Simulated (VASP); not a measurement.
These are PBE GGA, VASP's PBE PAW potentials (set 64) (plane waves; VASP 6.6.1) values and carry that method's errors.

Input for VASP

**POSCAR**
```
Sb2Se3
1
   12.6488700000     0.0000000000     0.0000000000
    0.0000000000     4.0943960000     0.0000000000
    0.0000000000     0.0000000000    11.9853860000
Sb Se
8 12
Direct
  0.1403200000   0.7500000000   0.0380900000
  0.8596800000   0.2500000000   0.9619100000
  0.3596800000   0.2500000000   0.5380900000
  0.6403200000   0.7500000000   0.4619100000
  0.0338100000   0.2500000000   0.3295900000
  0.9661900000   0.7500000000   0.6704100000
  0.4661900000   0.7500000000   0.8295900000
  0.5338100000   0.2500000000   0.1704100000
  0.9483500000   0.7500000000   0.1275300000
  0.0516500000   0.2500000000   0.8724700000
  0.5516500000   0.2500000000   0.6275300000
  0.4483500000   0.7500000000   0.3724700000
  0.2053300000   0.2500000000   0.1921000000
  0.7946700000   0.7500000000   0.8079000000
  0.2946700000   0.7500000000   0.6921000000
  0.7053300000   0.2500000000   0.3079000000
  0.6273500000   0.7500000000   0.0541000000
  0.3726500000   0.2500000000   0.9459000000
  0.8726500000   0.2500000000   0.5541000000
  0.1273500000   0.7500000000   0.4459000000
```

### INCAR
```
SYSTEM = Sb2Se3
PREC = Accurate
ENCUT = 300
EDIFF = 1E-6
NELM = 100
ALGO = Normal
LREAL = Auto
LASPH = .TRUE.
ISMEAR = 0
SIGMA = 0.01
GGA = PE
LMAXMIX = 4
LWAVE = .FALSE.
LCHARG = .FALSE.
ISIF = 2
```

KPOINTS:
```
kpoints
0
gamma
 1 3 1
0 0 0
```

POTCAR, in this order: Sb Se (PBE.64 set). Program: vasp_std.

Unless said otherwise, spin-orbit coupling is left out, though it shifts the bands of the heavy elements here.

Question: What does the run give for the energy per atom (σ→0), pressure, largest force, band gap (on the k-mesh)?

Answer: 
```json
{
 "energy per atom (σ→0)": "-4.010 eV/atom",
 "band gap (on the k-mesh)": "1.16 eV",
 "pressure": "-2.20 GPa",
 "largest_force": "0.431 eV/Å"
}
```

**OSZICAR**
```
...
DAV:  10    -0.801945607122E+02   -0.63724E-03   -0.27239E-03   301   0.172E-01    0.112E-01
DAV:  11    -0.801949700297E+02   -0.40932E-03   -0.71795E-04   360   0.760E-02    0.547E-02
DAV:  12    -0.801951582686E+02   -0.18824E-03   -0.21164E-04   317   0.499E-02    0.164E-02
DAV:  13    -0.801952049770E+02   -0.46708E-04   -0.71127E-05   312   0.259E-02    0.987E-03
DAV:  14    -0.801952117862E+02   -0.68092E-05   -0.73329E-06   304   0.835E-03    0.314E-03
DAV:  15    -0.801952136106E+02   -0.18244E-05   -0.26534E-06   264   0.466E-03    0.140E-03
DAV:  16    -0.801952140245E+02   -0.41391E-06   -0.24160E-07   200   0.155E-03
   1 F= -.80195214E+02 E0= -.80195214E+02  d E =-.182796E-40
```

The structure is a computed database's Sb2Se3 entry (Pnma) with its cell scaled; how it stands against other phases isn't given here. Neither the cell nor the atoms were relaxed at this level: the negative pressure means that the cell is stretched and would shrink, and the gap and forces belong to this strained geometry. The k-mesh is coarse (spacing up to 0.52 per Å, 2π included), so the numbers may not be converged in it.
